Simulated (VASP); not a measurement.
Computed with PBEsol GGA, VASP's PBE PAW potentials (set 64) (plane waves; VASP).

Input for VASP

File KPOINTS:
```
Automatic mesh
0
Gamma
7 7 4
0 0 0
```

INCAR:
```
ALGO = Normal
LREAL = F   ! projection in real space or not
ENCUT = 520   ! plane-wave cut-off (eV)
LORBIT = 11
LWAVE = T
LASPH = T   ! aspherical one-centre terms
NELM = 100
SYSTEM = La2O3
LCHARG = F
GGA = PS   ! PBEsol
LMAXMIX = 6   ! l cut-off of mixed one-centre charges
SIGMA = 0.05   ! width (eV)
EDIFF = 1E-7   ! SCF stop (eV)
ISMEAR = 0   ! Gaussian
ISIF = 2
PREC = Accurate
```

File POSCAR:
```
La2O3
12.3024490
  0.1595784065  -0.2763979026   0.0000000000
  0.1595784065   0.2763979026   0.0000000000
  0.0000000000   0.0000000000   0.5000000175
La O
2 3
direct
  0.3333330000   0.6666670000   0.2476893334
  0.6666670000   0.3333330000   0.7523106666
  1.0000000000   0.0000000000   0.0000000000
  0.3333330000   0.6666670000   0.6447031142
  0.6666670000   0.3333330000   0.3552968858
```

File KPOINTS_OPT:
```
k-points along high-symmetry lines
11
Line-mode
Reciprocal
  0.000000   0.000000   0.000000 ! GAMMA
  0.500000   0.000000   0.000000 ! M

  0.500000   0.000000   0.000000 ! M
  0.333333   0.333333   0.000000 ! K

  0.333333   0.333333   0.000000 ! K
  0.000000   0.000000   0.000000 ! GAMMA

  0.000000   0.000000   0.000000 ! GAMMA
  0.000000   0.000000   0.500000 ! A

  0.000000   0.000000   0.500000 ! A
  0.500000   0.000000   0.500000 ! L

  0.500000   0.000000   0.500000 ! L
  0.333333   0.333333   0.500000 ! H

  0.333333   0.333333   0.500000 ! H
  0.000000   0.000000   0.500000 ! A

  0.500000   0.000000   0.500000 ! L
  0.500000   0.000000   0.000000 ! M

  0.333333   0.333333   0.500000 ! H
  0.333333   0.333333   0.000000 ! K
```

POTCAR, in this order: La O (PBE.64 set). Program: vasp_std.

Output

File OSZICAR:
```
       N       E                     dE             d eps       ncg     rms          rms(c)
DAV:   1     0.474958987660E+03    0.47496E+03   -0.15815E+04  1368   0.257E+03
DAV:   2     0.908093900578E+02   -0.38415E+03   -0.37867E+03  1984   0.406E+02
DAV:   3    -0.296081750178E+02   -0.12042E+03   -0.11841E+03  2456   0.222E+02
DAV:   4    -0.477904062764E+02   -0.18182E+02   -0.18172E+02  2376   0.936E+01
DAV:   5    -0.487921525444E+02   -0.10017E+01   -0.10014E+01  2464   0.259E+01    0.139E+01
DAV:   6    -0.438554983809E+02    0.49367E+01   -0.45457E+01  2112   0.413E+01    0.752E+00
DAV:   7    -0.437405607980E+02    0.11494E+00   -0.50876E+00  2544   0.236E+01    0.347E+00
DAV:   8    -0.436913456404E+02    0.49215E-01   -0.47612E-01  2352   0.597E+00    0.131E+00
DAV:   9    -0.436835900601E+02    0.77556E-02   -0.68380E-02  2392   0.235E+00    0.400E-01
DAV:  10    -0.436849813692E+02   -0.13913E-02   -0.34106E-02  2248   0.133E+00    0.184E-01
DAV:  11    -0.436857910272E+02   -0.80966E-03   -0.10926E-02  2424   0.817E-01    0.156E-01
DAV:  12    -0.436857248998E+02    0.66127E-04   -0.23397E-03  2440   0.377E-01    0.649E-02
DAV:  13    -0.436857291844E+02   -0.42846E-05   -0.91035E-04  2296   0.213E-01    0.177E-02
DAV:  14    -0.436857409259E+02   -0.11741E-04   -0.81989E-05  2640   0.881E-02    0.827E-03
DAV:  15    -0.436857418251E+02   -0.89922E-06   -0.54068E-06  2608   0.171E-02    0.696E-03
DAV:  16    -0.436857425323E+02   -0.70723E-06   -0.11724E-05  2312   0.246E-02    0.293E-03
DAV:  17    -0.436857424752E+02    0.57156E-07   -0.21758E-06  2600   0.131E-02    0.144E-03
DAV:  18    -0.436857425574E+02   -0.82272E-07   -0.56891E-07  2256   0.609E-03
   1 F= -.43685743E+02 E0= -.43685743E+02  d E =-.110961E-16
       N       E                     dE             ncg
       N       E                     dE             ncg
       N       E                     dE             ncg
       N       E                     dE             ncg
```

OUTCAR:
```
------------------------ aborting loop because EDIFF is reached ----------------------------------------
  FORCE on cell =-STRESS in cart. coord.  units (eV):
  Direction    XX          YY          ZZ          XY          YZ          ZX
  --------------------------------------------------------------------------------------
  Total       -1.7099559     -1.7099558     -1.7098108      0.0000000      0.0000000     -0.0000000
  in kB      -33.3589132    -33.3589119    -33.3560819      0.0000000      0.0000000     -0.0000000
  external PRESSURE =     -33.3579690 kB  Pullay stress =       0.0000000 kB
  volume of cell :       82.13
      direct lattice vectors                 reciprocal lattice vectors
     1.963205208 -3.400371100  0.000000000     0.254685551 -0.147042774  0.000000000
     1.963205208  3.400371100  0.000000000     0.254685551  0.147042774  0.000000000
     0.000000000  0.000000000  6.151224715     0.000000000  0.000000000  0.162569252
 POSITION                                       TOTAL-FORCE (eV/Angst)
 -----------------------------------------------------------------------------------
      1.96321      1.13346      1.52359         0.000000      0.000000     -0.001232
      1.96321     -1.13346      4.62763         0.000000      0.000000      0.001232
      0.00000      0.00000      0.00000         0.000000     -0.000000      0.000000
      1.96321      1.13346      3.96571        -0.000000     -0.000000     -0.000144
      1.96321     -1.13346      2.18551        -0.000000      0.000000      0.000144
 -----------------------------------------------------------------------------------
    total drift:                                0.000000      0.000000      0.000000
  FREE ENERGIE OF THE ION-ELECTRON SYSTEM (eV)
  ---------------------------------------------------
  free  energy   TOTEN  =       -43.6857425574 eV

  energy  without entropy=      -43.6857425574  energy(sigma->0) =      -43.68574256

 total charge

# of ion       s       p       d       f       tot
--------------------------------------------------
    1        2.035   5.678   0.650   0.242   8.605
    2        2.035   5.678   0.650   0.242   8.605
    3        1.552   3.355   0.000   0.000   4.907
    4        1.565   3.445   0.000   0.000   5.010
    5        1.565   3.445   0.000   0.000   5.010
--------------------------------------------------
tot          8.753  21.600   1.300   0.483  32.136
```
(Selected blocks of OUTCAR.)

OUTCAR:
```
 val. band max:        5.7569018970   @ k =   0.4286   0.0000   0.5000

 cond. band min:       9.6113390620   @ k =   0.4286   0.0000   0.0000


 Fermi energy:         6.0399898866

 k-point     1 :       0.0000    0.0000    0.0000
  band No.  band energies     occupation
      1     -23.9820      2.00000
      2     -23.7415      2.00000
      3     -11.1098      2.00000
      4      -9.8213      2.00000
      5      -9.3522      2.00000
      6      -7.4506      2.00000
      7      -7.4506      2.00000
      8      -7.2176      2.00000
      9      -7.2176      2.00000
     10      -7.1206      2.00000
     11      -6.3274      2.00000
     12       3.3907      2.00000
     13       3.3908      2.00000
     14       3.5439      2.00000
     15       3.5439      2.00000
     16       3.6522      2.00000
     17       4.0957      2.00000
     18       5.4025      2.00000
     19       5.4026      2.00000
     20       5.6657      2.00000
     21       9.9850      0.00000
     22      10.3959      0.00000
     23      10.3959      0.00000
     24      10.8350      0.00000

 k-point     2 :       0.1429    0.0000    0.0000
  band No.  band energies     occupation
      1     -23.9469      2.00000
      2     -23.7267      2.00000
      3     -11.1143      2.00000
      4     -10.1922      2.00000
      5      -9.6058      2.00000
      6      -7.5311      2.00000
      7      -7.2460      2.00000
      8      -7.1741      2.00000
      9      -7.1678      2.00000
     10      -7.0309      2.00000
     11      -6.2847      2.00000
     12       3.2759      2.00000
     13       3.5706      2.00000
     14       3.6323      2.00000
     15       3.7083      2.00000
     16       3.7359      2.00000
     17       4.5617      2.00000
     18       5.1202      2.00000
     19       5.3869      2.00000
     20       5.5953      2.00000
     21      10.1325      0.00000
     22      10.4079      0.00000
     23      10.5478      0.00000
     24      10.9326      0.00000
...
```

The compound is La2O3 in the a-type structure. This cell is one point of a volume scan, at 1.03 of the reference volume.
